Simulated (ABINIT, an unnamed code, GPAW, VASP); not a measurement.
**Code comparison for Te (P3_121, 3 atoms in the cell)**

Self-consistent single point, at a second geometry (lattice scaled by 0.98). First geometry:

```xyz
3
Lattice="2.2572 -3.9096 0.0000 2.2572 3.9096 0.0000 0.0000 0.0000 6.0023" Properties=species:S:1:pos:R:3 pbc="T T T"
Te     0.5936     1.0282     4.0016
Te     3.3271     0.0000     0.0000
Te     0.5936    -1.0282     2.0008
```

Shared settings, as the unnamed code writes them: kpoints.mp_grid.grid = 5 5 3; scf.occupations.method = fermi_dirac; scf.occupations.width = 0.05 eV. Potentials and cutoffs stand in the table.

| code | model | ΔF from the first geometry (meV/atom) | pressure (GPa) | largest force (eV/Å) | gap on the mesh (eV) | cutoff |
|---|---|---|---|---|---|---|
| unnamed code | PBE, default PAW files | 22.0 | 3.32 | 0.475 | 1.035 | default |
| GPAW | PBE, GPAW PAW datasets PBE (gpaw-data 1.0.1) | 17.5 | 2.95 | 0.435 | 1.028 | 600 eV |
| VASP | PBE, VASP's PBE PAW potentials (set 64) | 22.3 | 3.37 | 0.494 | 1.029 | 300 eV |
| ABINIT | PBE, PAW (JTH v2.0 PBE PAW) | 22.8 | 3.42 | 0.564 | 1.027 | 40 Ry |

Gaps are read on the Γ-centred 5 × 5 × 3 mesh, which misses the H point, near which tellurium's band edges lie. They are therefore far larger than the true PBE gap and serve only to compare the codes.

On the unnamed code's run: spin-orbit coupling is off.

The spread over the programs that give each value: ΔF from the first geometry within 5.3 meV/atom; pressure within 0.47 GPa; largest force within 0.129 eV/Å; gap on the mesh within 0.008 eV.

The unnamed code's pressure is given at a fixed set of plane waves, as the other plane-wave codes print theirs.

VASP's run is marked for a possible Pulay error in its stress at this cutoff; no cutoff test was made.

The starting cell has typed, rounded lattice constants, without a prior relaxation at this level. Its lattice was rescaled by a random factor within 2.5 % of one. For this run, on top of that: lattice scaled by 0.98.

Left out of this page: Quantum ESPRESSO, CP2K, Elk, FLEUR and SIESTA (not drawn, or without a comparable value).

Keys are those of the unnamed code.
